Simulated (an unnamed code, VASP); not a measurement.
# Cross-check of AlGaN2 (GaN/AlN(10-10) interface) between VASP and the unnamed code

Wanted: the spread between two codes on one cell, functional and k mesh. Of the first pair: The structure shown is the start of the unnamed-code relaxation below; VASP solves that cell, so the two are compared at the walk's first step.

Main program and level: unnamed code; plane waves, with VASP 6.6.1 beside it; PBE.

### 1. The structure

The cell holds 40 atoms: 10 Ga, 20 N and 10 Al. Cell: a = 3.112 Å, b = 4.982 Å, c = 27.928 Å, α = 90.0°, β = 90.0°, γ = 90.0°. The structure's axis is c.

Structure file:

```cif
data_structure
_symmetry_space_group_name_H-M 'P 1'
_symmetry_Int_Tables_number 1
_cell_length_a 3.1120
_cell_length_b 4.9820
_cell_length_c 27.9279
_cell_angle_alpha 90.000
_cell_angle_beta 90.000
_cell_angle_gamma 90.000
_cell_volume 432.99
loop_
_atom_site_label
_atom_site_type_symbol
_atom_site_fract_x
_atom_site_fract_y
_atom_site_fract_z
_atom_site_occupancy
Ga1 Ga 0.00000 0.99536 0.00000 1
Ga2 Ga 0.50000 0.49536 0.03494 1
Ga3 Ga 0.50000 0.99536 0.10255 1
Ga4 Ga 0.00000 0.49536 0.13749 1
Ga5 Ga 0.00000 0.99536 0.20509 1
Ga6 Ga 0.50000 0.49536 0.24003 1
Ga7 Ga 0.50000 0.99536 0.30764 1
Ga8 Ga 0.00000 0.49536 0.34258 1
Ga9 Ga 0.00000 0.99536 0.41018 1
Ga10 Ga 0.50000 0.49536 0.44512 1
N11 N 0.00000 0.38164 0.99917 1
N12 N 0.50000 0.88164 0.03577 1
N13 N 0.50000 0.38164 0.10171 1
N14 N 0.00000 0.88164 0.13832 1
N15 N 0.00000 0.38164 0.20426 1
N16 N 0.50000 0.88164 0.24087 1
N17 N 0.50000 0.38164 0.30680 1
N18 N 0.00000 0.88164 0.34341 1
N19 N 0.00000 0.38164 0.40935 1
N20 N 0.50000 0.88164 0.44596 1
N21 N 0.50000 0.38238 0.51094 1
N22 N 0.00000 0.88238 0.54378 1
N23 N 0.00000 0.38238 0.60839 1
N24 N 0.50000 0.88238 0.64123 1
N25 N 0.50000 0.38238 0.70583 1
N26 N 0.00000 0.88238 0.73868 1
N27 N 0.00000 0.38238 0.80328 1
N28 N 0.50000 0.88238 0.83613 1
N29 N 0.50000 0.38238 0.90073 1
N30 N 0.00000 0.88238 0.93358 1
Al31 Al 0.50000 0.99962 0.51107 1
Al32 Al 0.00000 0.49962 0.54365 1
Al33 Al 0.00000 0.99962 0.60852 1
Al34 Al 0.50000 0.49962 0.64110 1
Al35 Al 0.50000 0.99962 0.70596 1
Al36 Al 0.00000 0.49962 0.73855 1
Al37 Al 0.00000 0.99962 0.80341 1
Al38 Al 0.50000 0.49962 0.83600 1
Al39 Al 0.50000 0.99962 0.90086 1
Al40 Al 0.00000 0.49962 0.93345 1
```

### 2. The unnamed code: relaxation, PBE

The unnamed code runs on its default PAW (the set named soft_2) files.

The two programs are compared at the cell with which this relaxation starts, whose forces are those of its first step.

Contents of input.yaml:

```yaml
crystal:
  lattice:
    - [3.112, 0.0, 0.0]
    - [0.0, 4.982, 0.0]
    - [0.0, 0.0, 27.9279286577]
  atoms:
    - { symbol: Ga, position: [0.0, 0.995358436, 0.0] }
    - { symbol: "N", position: [0.0, 0.381641564, -0.0008344567] }
    - { symbol: Ga, position: [0.5, 0.495358436, 0.0349400542] }
    - { symbol: "N", position: [0.5, 0.881641564, 0.0357745109] }
    - { symbol: Ga, position: [0.5, 0.995358436, 0.1025453759] }
    - { symbol: "N", position: [0.5, 0.381641564, 0.1017109192] }
    - { symbol: Ga, position: [0.0, 0.495358436, 0.13748543] }
    - { symbol: "N", position: [0.0, 0.881641564, 0.1383198868] }
    - { symbol: Ga, position: [0.0, 0.995358436, 0.2050907518] }
    - { symbol: "N", position: [0.0, 0.381641564, 0.204256295] }
    - { symbol: Ga, position: [0.5, 0.495358436, 0.2400308059] }
    - { symbol: "N", position: [0.5, 0.881641564, 0.2408652627] }
    - { symbol: Ga, position: [0.5, 0.995358436, 0.3076361277] }
    - { symbol: "N", position: [0.5, 0.381641564, 0.3068016709] }
    - { symbol: Ga, position: [0.0, 0.495358436, 0.3425761818] }
    - { symbol: "N", position: [0.0, 0.881641564, 0.3434106386] }
    - { symbol: Ga, position: [0.0, 0.995358436, 0.4101815035] }
    - { symbol: "N", position: [0.0, 0.381641564, 0.4093470468] }
    - { symbol: Ga, position: [0.5, 0.495358436, 0.4451215577] }
    - { symbol: "N", position: [0.5, 0.881641564, 0.4459560144] }
    - { symbol: Al, position: [0.5, 0.999618047, 0.5110673167] }
    - { symbol: "N", position: [0.5, 0.382381953, 0.5109387951] }
    - { symbol: Al, position: [0.0, 0.499618047, 0.5436549641] }
    - { symbol: "N", position: [0.0, 0.882381953, 0.5437834857] }
    - { symbol: Al, position: [0.0, 0.999618047, 0.6085152451] }
    - { symbol: "N", position: [0.0, 0.382381953, 0.6083867235] }
    - { symbol: Al, position: [0.5, 0.499618047, 0.6411028925] }
    - { symbol: "N", position: [0.5, 0.882381953, 0.6412314141] }
    - { symbol: Al, position: [0.5, 0.999618047, 0.7059631735] }
    - { symbol: "N", position: [0.5, 0.382381953, 0.7058346519] }
    - { symbol: Al, position: [0.0, 0.499618047, 0.7385508209] }
    - { symbol: "N", position: [0.0, 0.882381953, 0.7386793425] }
    - { symbol: Al, position: [0.0, 0.999618047, 0.8034111019] }
    - { symbol: "N", position: [0.0, 0.382381953, 0.8032825803] }
    - { symbol: Al, position: [0.5, 0.499618047, 0.8359987493] }
    - { symbol: "N", position: [0.5, 0.882381953, 0.8361272709] }
    - { symbol: Al, position: [0.5, 0.999618047, 0.9008590303] }
    - { symbol: "N", position: [0.5, 0.382381953, 0.9007305087] }
    - { symbol: Al, position: [0.0, 0.499618047, 0.9334466777] }
    - { symbol: "N", position: [0.0, 0.882381953, 0.9335751993] }
hamiltonian:
  xc: pbe
kpoints:
  mp_grid: { grid: [10, 6, 1] }
scf:
  occupations: { method: fermi_dirac, width: 0.01 }
  convergence: { dr2_threshold: 1.0e-09 }
output:
  eigenvalues: true
  write_potential: true
  write_density: true
  volumetric_format: npy
relax:
  cell: { fix: [a, b, alpha, beta, gamma] }
  f_tol: 0.01
  max_steps: 40
checkpoint:
  write: other_net.run
  compress: false
  write_wavefunctions: false
```

On the command line:

```
> dft run input.yaml --threads 4 --pin off --max-ram 8192MiB --backend cpu --events-out ev --progress --plain --runs-dir out
```

Numbers of over 12 decimals in the logs are rounded to 6 here.

The program printed:

```text
Engine: dft, x86_64-unknown-linux-gnu
Pseudopotentials: kind: paw
Pseudopotential: Ga, paw, valence charge 13, recommended cutoff 420 eV (normal), Ga.paw
Pseudopotential: N, paw, valence charge 5, recommended cutoff 420 eV (normal), N.paw
Pseudopotential: Al, paw, valence charge 3, recommended cutoff 420 eV (normal), Al.paw
Functional definition: PBE
  parameter kappa = 0.804
  parameter beta = 0.066725
  exchange = pbe_x(kappa = kappa, mu = beta*pi^2/3)
  correlation = pbe_c(beta = beta)
Crystal: 40 atoms, lattice volume = 432.994 Å³
Basis set: ecut = 420 eV, 8475 PW (Γ), exchange–correlation on 48×72×384 points (8 copies of the dense FFT grid, shifted against one another)
Bands: 170, of which v1, the nominal top of the filled ones, is band 130 counted from 1 (129 counted from 0)
Symmetry: 2 space group operations
Space group: Pm (ITA 6), of the structure as read, at distance tolerance 7.6e-5 Å
k-points: 24 of 60 (time reversal used)
Non-local potential: Ga, projectors of the file, l = 0: 2, l = 1: 2, l = 2: 3, l = 3: 1
Non-local potential: N, projectors of the file, l = 0: 2, l = 1: 2, l = 2: 1
Non-local potential: Al, projectors of the file, l = 0: 2, l = 1: 2, l = 2: 1
PAW form: soft (Blöchl's): semilocal exchange-correlation on the pseudo side does not see the compensation charge
PAW one-centre angular grid: Ga, 590 points (default); XC on 64 Gauss nodes
PAW one-centre angular grid: N, 110 points (default); XC on 64 Gauss nodes
PAW one-centre angular grid: Al, 110 points (default); XC on 64 Gauss nodes
Initial density: superposition of atomic densities (neutral atoms: chi_scale 0, normalization atom), corrected by the library's trained network
Initial wavefunctions: pseudopotential atomic-orbital guess
Functional: x = pbe(κ = 0.804, μ = 0.219515), c = pbe(β = 0.066725)
SCF iter   1: F=—  HF=-50920.677668 eV  |F-HF|=—  |Δ(HF+E_count)|=         —  Δρ=1.14e-3  dr2=3.53e-2  ethr=1.77e-3  ⟨swp⟩=6.1  Hψ=16728  notcnv=0  defer=264
preconditioner: auto → Resta (q_TF=auto, 2.506 Å⁻¹)  ε∞=4.4  [insulator: Δε(μ)=2.400 eV  Ē_g=15.708 eV  σ=0.010 eV  W_gap=1.00  n_scr=114 (ndim 8)  ℏωp=28.8 eV  f_vac=0.000  D(μ)=0.00/eV (n_scr^D=0)  ε∞_Penn≈4.4]
SCF iter   2: F=—  HF=-50920.676129 eV  |F-HF|=—  |Δ(HF+E_count)|=   1.54e-3  Δρ=7.37e-4  dr2=2.54e-2  ethr=1.36e-5  ⟨swp⟩=2.1  Hψ=7933  notcnv=0  defer=808
SCF iter   3: F=—  HF=-50920.673306 eV  |F-HF|=—  |Δ(HF+E_count)|=   2.82e-3  Δρ=3.80e-4  dr2=5.75e-3  ethr=9.77e-6  ⟨swp⟩=2.9  Hψ=4214  notcnv=0  defer=818
SCF iter   4: F=—  HF=-50920.671792 eV  |F-HF|=—  |Δ(HF+E_count)|=   1.51e-3  Δρ=3.10e-4  dr2=9.38e-4  ethr=2.21e-6  ⟨swp⟩=2.5  Hψ=6128  notcnv=0  defer=818
SCF iter   5: F=—  HF=-50920.671855 eV  |F-HF|=—  |Δ(HF+E_count)|=   6.27e-5  Δρ=1.10e-4  dr2=1.55e-4  ethr=3.61e-7  ⟨swp⟩=3.1  Hψ=6485  notcnv=0  defer=818
SCF iter   6: F=—  HF=-50920.671824 eV  |F-HF|=—  |Δ(HF+E_count)|=   3.13e-5  Δρ=4.66e-5  dr2=2.10e-5  ethr=5.96e-8  ⟨swp⟩=1.9  Hψ=4218  notcnv=0  defer=814
SCF iter   7: F=—  HF=-50920.670810 eV  |F-HF|=—  |Δ(HF+E_count)|=   1.01e-3  Δρ=1.43e-5  dr2=1.07e-6  ethr=8.09e-9  ⟨swp⟩=2.0  Hψ=6897  notcnv=0  defer=814
SCF iter   8: F=—  HF=-50920.670810 eV  |F-HF|=—  |Δ(HF+E_count)|=   1.76e-8  Δρ=7.05e-6  dr2=1.57e-7  ethr=4.10e-10  ⟨swp⟩=2.0  Hψ=6348  notcnv=0  defer=814
SCF iter   9: F=—  HF=-50920.670810 eV  |F-HF|=—  |Δ(HF+E_count)|=   8.81e-8  Δρ=2.41e-6  dr2=2.31e-8  ethr=6.04e-11  ⟨swp⟩=2.0  Hψ=6386  notcnv=0  defer=814
SCF iter  10: F=—  HF=-50920.670810 eV  |F-HF|=—  |Δ(HF+E_count)|=   1.05e-8  Δρ=6.96e-7  dr2=3.21e-9  ethr=8.90e-12  ⟨swp⟩=2.0  Hψ=6330  notcnv=0  defer=814
SCF iter  11: F=-50920.670810 eV  HF=-50920.670810 eV  |F-HF|=1.46e-10  |Δ(HF+E_count)|=  6.26e-10  Δρ=1.90e-7  dr2=3.70e-10  ethr=1.00e-12  ⟨swp⟩=14.9  Hψ=26293  notcnv=0
SCF 1 converged in 11 iterations: F = -50920.670810 eV  dr2 = 3.70e-10
  greatest PAW one-centre occupation: 0.995 electrons in one spin orbital (limit 2), on the Ga atom at site 18 (counted from 0), in its partial waves of l = 2
relax step   1: F+E_penalty+E_count = -50920.67081030 eV  Δ(F+E_penalty+E_count) = +0.000e0 eV  max|allowed force component| = 6.319e-1 eV/Å  Δτ_max = 0.0000 Å  P = +6.466 GPa  Ω = 432.994 Å³  fix = [a, b, alpha, beta, gamma]  reactions: a +8.067, b +11.314 GPa; alpha +0.010 GPa/rad  (11 SCF iters, accepted)
Crystal: 40 atoms, lattice volume = 432.988 Å³
Initial density: handed on by an earlier stage of this run
Initial wavefunctions: those handed on with the density
iter 1 solved again at ethr=8.23e-6 eV; its pass at ethr=3.10e-3 eV (dr2=2.14e-2 eV) is discarded
SCF iter   1: F=—  HF=-50920.710191 eV  |F-HF|=—  |Δ(HF+E_count)|=         —  Δρ=2.92e-3  dr2=2.22e-2  ethr=8.23e-6  ⟨swp⟩=5.0  Hψ=15039  notcnv=0
[...]
k-point 1: bands = [... 126 lower, 8.5623, 8.5872, 8.7704, 8.9293, 11.9508, 12.5469, 12.9879, 13.1946, ... 36 higher]
  k-point 2: bands = [... 126 lower, 8.2228, 8.2833, 8.5257, 8.7150, 12.8549, 13.2492, 13.3451, 13.4215, ... 36 higher]
  k-point 23: bands = [... 126 lower, 7.5408, 7.5408, 7.5872, 7.5875, 13.5323, 13.5323, 13.5847, 13.5847, ... 36 higher]
--- Relaxed structure (4 steps of the walk, 4 accepted, 1 SCFs on fresh bases) ---
  F+E_penalty+E_count = -50920.71375348 eV   max|allowed force component| = 5.616e-3 eV/Å   (the final SCF, on the basis selected at the relaxed cell)
  cell:  # Å, volume = 432.9089 Å³
    - [3.112, 0.0, 0.0]
    - [0.0, 4.982, 0]
    - [0.0, 0, 27.922428]
  atoms:
    - { symbol: Ga, position: [0.0, 0.998789, -0.000158132] }
    - { symbol: N, position: [0.0, 0.387186, -0.0016712] }
    - { symbol: Ga, position: [0.5, 0.498534, 0.034608] }
    - { symbol: N, position: [0.5, 0.885703, 0.035700] }
    - { symbol: Ga, position: [0.5, 0.999413, 0.102450] }
    - { symbol: N, position: [0.5, 0.385687, 0.101443] }
    - { symbol: Ga, position: [0.0, 0.499355, 0.137242] }
    - { symbol: N, position: [0.0, 0.885637, 0.138210] }
    - { symbol: Ga, position: [0.0, 0.999336, 0.204989] }
    - { symbol: N, position: [0.0, 0.385624, 0.204037] }
    - { symbol: Ga, position: [0.5, 0.499334, 0.239827] }
    - { symbol: N, position: [0.5, 0.885623, 0.240778] }
    - { symbol: Ga, position: [0.5, 0.999355, 0.307573] }
    - { symbol: N, position: [0.5, 0.385638, 0.306605] }
    - { symbol: Ga, position: [0.0, 0.499405, 0.342368] }
    - { symbol: N, position: [0.0, 0.885685, 0.343371] }
    - { symbol: Ga, position: [0.0, 0.998520, 0.410205] }
    - { symbol: N, position: [0.0, 0.385704, 0.409114] }
    - { symbol: Ga, position: [0.5, 0.498757, 0.444981] }
    - { symbol: N, position: [0.5, 0.887184, 0.446487] }
    - { symbol: Al, position: [0.5, 0.996795, 0.511215] }
    - { symbol: N, position: [0.5, 0.376930, 0.511868] }
    - { symbol: Al, position: [0.0, 0.496529, 0.543936] }
    - { symbol: N, position: [0.0, 0.878112, 0.543765] }
    - { symbol: Al, position: [0.0, 0.995504, 0.608563] }
    - { symbol: N, position: [0.0, 0.378238, 0.608609] }
    - { symbol: Al, position: [0.5, 0.495517, 0.641302] }
    - { symbol: N, position: [0.5, 0.878278, 0.641309] }
    - { symbol: Al, position: [0.5, 0.995544, 0.706066] }
    - { symbol: N, position: [0.5, 0.378307, 0.706037] }
    - { symbol: Al, position: [0.0, 0.495545, 0.738755] }
    - { symbol: N, position: [0.0, 0.878306, 0.738783] }
    - { symbol: Al, position: [0.0, 0.995515, 0.803519] }
    - { symbol: N, position: [0.0, 0.378277, 0.803512] }
    - { symbol: Al, position: [0.5, 0.495511, 0.836256] }
    - { symbol: N, position: [0.5, 0.878236, 0.836210] }
    - { symbol: Al, position: [0.5, 0.996536, 0.900886] }
    - { symbol: N, position: [0.5, 0.378110, 0.901057] }
    - { symbol: Al, position: [0.0, 0.496814, 0.933601] }
    - { symbol: N, position: [0.0, 0.876924, 0.932947] }
```

Elapsed: 7.1 min, on 4 threads of AMD EPYC 7R43 (Zen 3), shared host; peak memory 2.5 GiB.

Reading the cycles: dr2 is the Hartree energy of the density residual (eV), the measure of convergence; HF is the Harris–Foulkes estimate of the energy, which meets the free energy F at convergence.

### 3. VASP: single point, PBE, start cell, pair 1

The same cell, functional, mesh and smearing now go to VASP, with its own data sets.

Lines of VASP's logs that name or quote its potential files are left out.

Contents of INCAR:

```
SYSTEM = AlGaN2
PREC = Accurate
ENCUT = 520
EDIFF = 1E-06
NELM = 120
ISMEAR = -1
SIGMA = 0.01
LREAL = Auto
ALGO = Normal
GGA = PE
NBANDS = 160
LORBIT = 11
LWAVE = .FALSE.
LCHARG = .FALSE.
ISIF = 2
LASPH = .TRUE.
GGA_COMPAT = .FALSE.
EFERMI = MIDGAP
KPAR = 4
```

Contents of POSCAR:

```
AlGaN2
1.0
    3.1120000000      0.0000000000      0.0000000000
    0.0000000000      4.9820000000      0.0000000000
    0.0000000000      0.0000000000     27.9279290000
Ga N Al
10 20 10
Direct
    0.0000000000      0.9953584906      0.0000000000
    0.5000000000      0.4953584906      0.0349400416
    0.5000000000      0.9953584906      0.1025453767
    0.0000000000      0.4953584906      0.1374854183
    0.0000000000      0.9953584906      0.2050907534
    0.5000000000      0.4953584906      0.2400307950
    0.5000000000      0.9953584906      0.3076361301
    0.0000000000      0.4953584906      0.3425761717
    0.0000000000      0.9953584906      0.4101815068
    0.5000000000      0.4953584906      0.4451215484
    0.0000000000      0.3816415094      0.9991655307
    0.5000000000      0.8816415094      0.0357745109
    0.5000000000      0.3816415094      0.1017109074
    0.0000000000      0.8816415094      0.1383198876
    0.0000000000      0.3816415094      0.2042562841
    0.5000000000      0.8816415094      0.2408652643
    0.5000000000      0.3816415094      0.3068016608
    0.0000000000      0.8816415094      0.3434106410
    0.0000000000      0.3816415094      0.4093470375
    0.5000000000      0.8816415094      0.4459560177
    0.5000000000      0.3823819751      0.5109387810
    0.0000000000      0.8823819751      0.5437834649
    0.0000000000      0.3823819751      0.6083867157
    0.5000000000      0.8823819751      0.6412313996
    0.5000000000      0.3823819751      0.7058346503
    0.0000000000      0.8823819751      0.7386793342
    0.0000000000      0.3823819751      0.8032825850
    0.5000000000      0.8823819751      0.8361272689
    0.5000000000      0.3823819751      0.9007304838
    0.0000000000      0.8823819751      0.9335752035
    0.5000000000      0.9996180249      0.5110673262
    0.0000000000      0.4996180249      0.5436549556
    0.0000000000      0.9996180249      0.6085152250
    0.5000000000      0.4996180249      0.6411028902
    0.5000000000      0.9996180249      0.7059631597
    0.0000000000      0.4996180249      0.7385508249
    0.0000000000      0.9996180249      0.8034110943
    0.5000000000      0.4996180249      0.8359987237
    0.5000000000      0.9996180249      0.9008590290
    0.0000000000      0.4996180249      0.9334466584
```

Contents of KPOINTS:

```
Automatic mesh
0
Gamma
10 6 1
0 0 0
```

The projector-augmented-wave data sets are Ga_d, N and Al (PBE family, release 64).

On the command line:

```
> mpirun -np 4 vasp_std
```

The program printed:

```text
[banner, memory and clock lines left out]
running    4 mpi-ranks, on    1 nodes
[...]
LDA part: xc-table for (Slater+PW92), standard interpolation
 POSCAR, INCAR and KPOINTS ok, starting setup
[...]
entering main loop
       N       E                     dE             d eps       ncg     rms          rms(c)
DAV:   1     0.400713614379E+04    0.40071E+04   -0.98618E+04  8712   0.248E+03
DAV:   2     0.902006958278E+03   -0.31051E+04   -0.28711E+04  7704   0.778E+02
DAV:   3    -0.174045592261E+03   -0.10761E+04   -0.10048E+04 10144   0.285E+02
DAV:   4    -0.302254294427E+03   -0.12821E+03   -0.12584E+03  9464   0.108E+02
[...]
DAV:  16    -0.269469945538E+03    0.40919E-05   -0.58351E-05 12632   0.703E-02    0.118E-02
DAV:  17    -0.269469947137E+03   -0.15991E-05   -0.28764E-05  9880   0.211E-02    0.425E-03
DAV:  18    -0.269469947533E+03   -0.39608E-06   -0.23803E-06  6368   0.195E-02
   1 F= -.26946995E+03 E0= -.26946995E+03  d E =0.000000E+00
```

From OUTCAR (step 3):

```text
  Total       21.4515670     30.3596702     -0.4653259      0.0000000     -0.0278674      0.0000000
  in kB       79.3756986    112.3377157     -1.7218120      0.0000000     -0.1031158      0.0000000
  external PRESSURE =      63.3305341 kB  Pullay stress =       0.0000000 kB

 POSITION                                       TOTAL-FORCE (eV/Angst)
 -----------------------------------------------------------------------------------
      0.00000      4.95888      0.00000         0.000000      0.067260      0.303566
      1.55600      2.46788      0.97580         0.000000     -0.053758      0.073042
      1.55600      4.95888      2.86388         0.000000      0.016075      0.017060
      0.00000      2.46788      3.83968         0.000000     -0.005127     -0.008983
      0.00000      4.95888      5.72776         0.000000      0.005213      0.008376
      1.55600      2.46788      6.70356         0.000000      0.003337     -0.001439
      1.55600      4.95888      8.59164         0.000000     -0.002674      0.004438
      0.00000      2.46788      9.56744         0.000000      0.010946     -0.016986
      0.00000      4.95888     11.45552         0.000000     -0.045353     -0.103426
      1.55600      2.46788     12.43132         0.000000      0.097717     -0.483147
      0.00000      1.90134     27.90462         0.000000      0.361843     -0.572678
      1.55600      4.39234      0.99911         0.000000      0.016013     -0.005709
      1.55600      1.90134      2.84058         0.000000      0.002348      0.012414
      0.00000      4.39234      3.86299         0.000000     -0.003887     -0.009889
[...]
-----------------------------------------------------------------------------------
    total drift:                                0.000000      0.015462     -0.003848

  FREE ENERGIE OF THE ION-ELECTRON SYSTEM (eV)
  ---------------------------------------------------
  free  energy   TOTEN  =      -269.4699475330 eV

  energy  without entropy=     -269.4699475330  energy(sigma->0) =     -269.46994753

[... 3 further parts left out ...]
[key lines of the parts left out:]
E-fermi :   7.5108
```

The run ends at a pressure of 6.33 GPa, with forces up to 0.75 eV/Å.

### 4. Side by side

Known differences besides the potentials themselves: the cutoff is 420 eV in the unnamed code and 520 eV in VASP (PREC = Accurate, projectors in real space). Total energies have different zeros and are not compared.

Forces on 7 of the 40 atoms, those with the largest forces and the largest differences (eV/Å; atoms numbered as in POSCAR):

| atom | unnamed code x, y, z | VASP x, y, z |
| --- | --- | --- |
| Ga1 | 0.000, 0.064, 0.298 | 0.000, 0.067, 0.304 |
| Ga10 | 0.000, 0.095, -0.483 | 0.000, 0.098, -0.483 |
| N11 | 0.000, 0.360, -0.555 | 0.000, 0.362, -0.573 |
| N20 | 0.000, 0.333, 0.397 | 0.000, 0.335, 0.413 |
| N21 | 0.000, -0.378, 0.632 | 0.000, -0.383, 0.646 |
| N30 | 0.000, -0.334, -0.449 | 0.000, -0.340, -0.464 |
| Al40 | 0.000, -0.069, 0.437 | 0.000, -0.065, 0.438 |

The forces differ by 3.9 meV/Å r.m.s., which is 2.8 % of the r.m.s. force of 0.139 eV/Å (both taken over all components).

### 5. The unnamed code: relaxation, PBE

This run makes the geometry at which the two programs are then compared.

The structure compared here is the end of the unnamed-code relaxation.

This is the run of step 2 again, met here at its other cell.

(Continued in part 2 of 2.)

[Lines on the potential files, build, host, timing and source positions are cut from VASP's logs without a mark.]

[Logs are printed without paths, hosts, clocks, repeated set-up lines and the standing remarks that a program may print on its own settings, such as how far it seeks lower states.]

[Hosts, paths, dates, database ids (printed as entryN), source tags and the programs' standing remarks are cut or masked in the printed files.]

[VASP runs that did not converge can be left out without a line of their own.]
